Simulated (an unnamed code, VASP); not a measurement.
# Cross-check of HfS2 (1T-HfS2 bilayer, AB) between VASP and the unnamed code, part 2 of 2

One calculation is typed for both programs; each brings its own data sets. How far apart do they land? Of the first pair: The structure shown is the start of the unnamed-code relaxation below; VASP solves that cell, so the two are compared at the walk's first step.

VASP 6.6.1 and the unnamed code.

So far: The starting structure; the unnamed code: relaxation, LDA; VASP: single point, LDA, start cell, pair 1.

### Step 3. VASP: single point, LDA, start cell, pair 1 (continued)

Level of this step: LDA; plane waves and PAW (S, Hf_pv) (VASP).

Numbers of over 12 decimals in the logs are rounded to 6 here.

Parts of OUTCAR (step 3):

```text
ion  position               nearest neighbor table
   1  0.667  0.333  0.211-   5 2.65   5 2.65   5 2.65
   2  0.333  0.667  0.286-   5 2.64   5 2.64   5 2.64
   3  0.000  0.000  0.357-   6 2.65   6 2.65   6 2.65
   4  0.667  0.333  0.432-   6 2.64   6 2.64   6 2.64
   5  0.000  0.000  0.249-   2 2.64   2 2.64   2 2.64   1 2.65   1 2.65   1 2.65
   6  0.333  0.667  0.394-   4 2.64   4 2.64   4 2.64   3 2.65   3 2.65   3 2.65

  LATTYP: Found a hexagonal cell.
 ALAT       =     3.6400000000
 C/A-ratio  =    11.7166585165

 Subroutine GETGRP returns: Found 12 space group operations
 (whereof  6 operations were pure point group operations)

The static configuration has the point symmetry C_3v.
 The point group associated with its full space group is D_3d.

 Found     19 irreducible k-points:

   k-points           NKPTS =     19   k-points in BZ     NKDIM =     19   number of bands    NBANDS=     28

   dimension x,y,z NGX =    24 NGY =   24 NGZ =  280
   dimension x,y,z NGXF=    48 NGYF=   48 NGZF=  560

   ENCUT  =  400.0 eV  29.40 Ry    5.42 a.u.   5.94  5.94 69.55*2*pi/ulx,y,z

   NELECT =      44.0000    total number of electrons

 k-points in reciprocal lattice and weights: Automatic mesh
   0.00000000  0.00000000  0.00000000       0.007
   0.08333333  0.00000000  0.00000000       0.042
   0.16666667  0.00000000  0.00000000       0.042
   0.25000000  0.00000000  0.00000000       0.042
   0.33333333 -0.00000000  0.00000000       0.042
   0.41666667 -0.00000000  0.00000000       0.042
   0.50000000  0.00000000  0.00000000       0.021
   0.08333333  0.08333333  0.00000000       0.042
   0.16666667  0.08333333  0.00000000       0.083
[...]
0.33333333  0.25000000  0.00000000       0.083
   0.33333333  0.33333333  0.00000000       0.014

 dipolmoment           0.000000      0.000000      0.000014 electrons x Angstroem

 average (electrostatic) potential at core
       1 -94.7311       2 -94.7541       3 -94.7540       4 -94.7309       5 -46.9169
       6 -46.9168

 E-fermi :  -3.4709

 k-point     1 :       0.0000    0.0000    0.0000
  band No.  band energies     occupation
    ...
     18      -4.4578      2.00000
     19      -3.8061      1.99755
     20      -3.8061      1.99755
     21      -3.7290      1.98861
     22      -3.7290      1.98861
     23      -1.9492      0.00000
     24      -1.9492      0.00000
     25      -1.9318      0.00000
     26      -1.9318      0.00000
     27      -1.7853      0.00000
    ...

 k-point     2 :       0.0833    0.0000    0.0000
  band No.  band energies     occupation
    ...
     18      -4.4428      2.00000
     19      -4.2535      2.00000
     20      -4.2342      2.00000
     21      -3.9929      1.99994
     22      -3.9094      1.99969
     23      -2.0055      0.00000
     24      -1.9582      0.00000
     25      -1.7420      0.00000
     26      -1.7103      0.00000
     27      -1.6194      0.00000
    ...

 k-point     3 :       0.1667    0.0000    0.0000
  band No.  band energies     occupation
    ...
     18      -5.2825      2.00000
     19      -4.7284      2.00000
     20      -4.3428      2.00000
     21      -4.3183      2.00000
     22      -4.2507      2.00000
     23      -2.2786      0.00000
     24      -2.1765      0.00000
     25      -1.3129      0.00000
     26      -1.2860      0.00000
     27      -1.2676      0.00000
    ...

  Total       -9.2052644     -9.2052616    -14.2407092     -0.0000000      0.0000000     -0.0000000
  in kB      -30.1375787    -30.1375697    -46.6233750     -0.0000000      0.0000000     -0.0000000
  external PRESSURE =     -35.6328411 kB  Pullay stress =       0.0000000 kB

  energy-cutoff  :      400.00
  volume of cell :      489.37
      direct lattice vectors                 reciprocal lattice vectors
     3.640000000  0.000000000  0.000000000     0.274725275  0.158612735  0.000000000
    -1.820000000  3.152332000  0.000000000     0.000000000  0.317225470  0.000000000
     0.000000000  0.000000000 42.648637000     0.000000000  0.000000000  0.023447408

 POSITION                                       TOTAL-FORCE (eV/Angst)
 -----------------------------------------------------------------------------------
      1.82000      1.05078      9.00000         0.000000      0.000000      2.202920
      0.00000      2.10155     12.21216         0.000000      0.000000     -2.129179
      0.00000      0.00000     15.21216        -0.000000      0.000000      2.129179
      1.82000      1.05078     18.42432        -0.000000     -0.000000     -2.202920
      0.00000      0.00000     10.60608         0.000000      0.000000     -0.029114
      0.00000      2.10155     16.81824        -0.000000      0.000000      0.029114
 -----------------------------------------------------------------------------------
    total drift:                               -0.000000      0.000085      0.001777

  FREE ENERGIE OF THE ION-ELECTRON SYSTEM (eV)
  ---------------------------------------------------
  free  energy   TOTEN  =       -48.5806277320 eV

  energy  without entropy=      -48.5804816632  energy(sigma->0) =      -48.58055470

 vacuum level on the upper side and lower side of the slab         2.664         2.664

 total charge
# of ion       s       p       d       tot
------------------------------------------
    1        1.347   2.340   0.000   3.687
    2        1.348   2.336   0.000   3.684
    3        1.348   2.336   0.000   3.684
    4        1.347   2.340   0.000   3.687
    5        0.299   6.444   1.356   8.098
    6        0.299   6.444   1.356   8.098
--------------------------------------------------
tot          5.988  22.239   2.712  30.939

[... 3 further parts left out ...]
```

Harder data sets than Hf_pv exist (the GW ones), and pressures, volumes and forces can shift noticeably with them.

### Step 4. Side by side

Known differences besides the potentials themselves: the two LDA forms differ slightly; the unnamed code cuts the interaction across the vacuum, VASP repeats the sheet with a dipole correction (LDIPOL); the data sets hold 76 valence electrons in the unnamed code (on its default PAW (the set named soft_2) files) and 44 in VASP; the cutoff is 420 eV in the unnamed code and 400 eV in VASP; VASP's log shows a relativistic correction to its local exchange, the unnamed code's none. Total energies have different zeros and are not compared.

Forces (eV/Å; atoms numbered as in POSCAR):

| atom | unnamed code x, y, z | VASP x, y, z |
| --- | --- | --- |
| S1 | 0.000, 0.000, 2.163 | 0.000, 0.000, 2.203 |
| S2 | 0.000, 0.000, -2.089 | 0.000, 0.000, -2.129 |
| S3 | 0.000, 0.000, 2.089 | 0.000, 0.000, 2.129 |
| S4 | 0.000, 0.000, -2.163 | 0.000, 0.000, -2.203 |
| Hf5 | 0.000, 0.000, -0.028 | 0.000, 0.000, -0.029 |
| Hf6 | 0.000, 0.000, 0.028 | 0.000, 0.000, 0.029 |

The forces differ by 19 meV/Å r.m.s., which is 1.8 % of the r.m.s. force of 1.021 eV/Å (both taken over all components). Where the cell holds vacuum, a pressure given here is an average over it and none of the material.

### Step 5. The unnamed code: relaxation, LDA

This run makes the geometry at which the two programs are then compared.

The structure compared here is the end of the unnamed-code relaxation.

This is the run of step 2 again, met here at its other cell.

### Step 6. VASP: single point, LDA, relaxed cell, pair 2

The same cell, functional (in two slightly different forms), mesh and smearing now go to VASP, with its own data sets.

The input, INCAR:

```
SYSTEM = HfS2
PREC = Accurate
ENCUT = 400
EDIFF = 1E-06
NELM = 120
ISMEAR = -1
SIGMA = 0.05
LREAL = .FALSE.
ALGO = Normal
GGA = CA
NBANDS = 28
LASPH = .TRUE.
LORBIT = 11
LWAVE = .FALSE.
LCHARG = .FALSE.
ISIF = 2
LDIPOL = .TRUE.
IDIPOL = 3
DIPOL = 0.5 0.5 0.322
LVHAR = .TRUE.
GGA_COMPAT = .FALSE.
EFERMI = MIDGAP
NELMDL = -8
KPAR = 2
```

The input, POSCAR:

```
HfS2
1.0
    3.5641200581      0.0000000000      0.0000000000
   -1.7820600291      3.0866185125      0.0000000000
    0.0000000000      0.0000000000     42.6486367660
S Hf
4 2
Direct
    0.6666666667      0.3333333333      0.2189587499
    0.3333333333      0.6666666667      0.2864547813
    0.0000000000      0.0000000000      0.3565744094
    0.6666666667      0.3333333333      0.4240704408
    0.0000000000      0.0000000000      0.2526682875
    0.3333333333      0.6666666667      0.3903609032
```

The input, KPOINTS:

```
Automatic mesh
0
Gamma
12 12 1
0 0 0
```

The projector-augmented-wave data sets are S and Hf_pv (LDA family, release 64).

Run with:

```bash
mpirun -np 2 vasp_std
```

The log of the run:

```text
[... set-up lines as in an earlier step ...]
 entering main loop
       N       E                     dE             d eps       ncg     rms          rms(c)
DAV:   1     0.264424066580E+03    0.26442E+03   -0.17013E+04  1352   0.963E+02
DAV:   2    -0.162009880689E+02   -0.28063E+03   -0.27623E+03  1500   0.216E+02
DAV:   3    -0.519688708623E+02   -0.35768E+02   -0.35559E+02  1256   0.763E+01
DAV:   4    -0.530080735902E+02   -0.10392E+01   -0.10346E+01  1400   0.153E+01
[...]
DAV:  24    -0.495800283933E+02   -0.15415E-04   -0.45242E-07   740   0.152E-03    0.201E-03
DAV:  25    -0.495800398686E+02   -0.11475E-04   -0.46033E-07   708   0.135E-03    0.832E-04
DAV:  26    -0.495800402714E+02   -0.40284E-06   -0.25278E-08   556   0.507E-04
   1 F= -.49580040E+02 E0= -.49580034E+02  d E =-.133098E-04
```

Hardware: 2 MPI ranks of Intel Xeon Platinum 8488C (Sapphire Rapids), shared host.

Parts of OUTCAR (step 6):

```text
  Total       -0.2213702     -0.2213702     -0.2481057      0.0000000      0.0000000      0.0000000
  in kB       -0.7559435     -0.7559435     -0.8472409      0.0000000      0.0000000      0.0000000
  external PRESSURE =      -0.7863760 kB  Pullay stress =       0.0000000 kB

 POSITION                                       TOTAL-FORCE (eV/Angst)
 -----------------------------------------------------------------------------------
      1.78206      1.02887      9.33829        -0.000000     -0.000000      0.034390
     -0.00000      2.05775     12.21691        -0.000000      0.000000     -0.035267
      0.00000      0.00000     15.20741         0.000000     -0.000000      0.035267
      1.78206      1.02887     18.08603        -0.000000     -0.000000     -0.034390
      0.00000      0.00000     10.77596        -0.000000      0.000000      0.000111
     -0.00000      2.05775     16.64836         0.000000     -0.000000     -0.000111
 -----------------------------------------------------------------------------------
    total drift:                               -0.000000      0.000000     -0.000022

  FREE ENERGIE OF THE ION-ELECTRON SYSTEM (eV)
  ---------------------------------------------------
  free  energy   TOTEN  =       -49.5800402714 eV

  energy  without entropy=      -49.5800269616  energy(sigma->0) =      -49.58003362

[... 1 part as in an earlier step ...]

[... 2 further parts left out ...]
[key lines of the parts left out:]
E-fermi :  -3.2742
```

### Step 7. Differences

What differs besides the data sets and the points named for the pairs above, as far as they apply: the data sets hold 76 valence electrons in the unnamed code (on its default PAW (the set named soft_2) files) and 44 in VASP. Total energies have different zeros and are not compared.

The two programs side by side:

| quantity | unnamed code | VASP | difference |
| --- | --- | --- | --- |
| gap on the k mesh (eV) | 0.801 | 0.822 | -0.021 |

The largest component of a force difference here is 34 meV/Å. A gap on the mesh is an upper bound, since the band edges may lie between its points; neither run holds spin-orbit coupling, which can move the band edges of a compound of Hf. Where the cell holds vacuum, a pressure given here is an average over it and none of the material.

### Step 8. Results

| Item | Value |
| --- | --- |
| r.m.s. force difference (single point, LDA, start cell, pair 1) | 1.8 % of the r.m.s. force |
| r.m.s. force difference (single point, LDA, relaxed cell, pair 2) | 16 meV/Å |

What this shows: The r.m.s. force difference is 16 meV/Å (single point, LDA, relaxed cell, pair 2), beyond the 12 meV/Å picked in this series as the mark of a large difference. The data sets hold unlike numbers of valence electrons (76 in the unnamed code and 44 in VASP), so part of the differences may come from the potentials. What causes the difference of the single point, LDA, relaxed cell, pair 2 pair stays open here. Such differences can come from data sets, numerical settings and the points named under the comparisons, not from the functional's error against experiment.

[Lines on the potential files, build, host, timing and source positions are cut from VASP's logs without a mark.]

[Logs are printed without paths, hosts, clocks, repeated set-up lines and the standing remarks that a program may print on its own settings, such as how far it seeks lower states.]

[Hosts, paths, dates, database ids (printed as entryN), source tags and the programs' standing remarks are cut or masked in the printed files.]

[VASP runs that did not converge can be left out without a line of their own.]
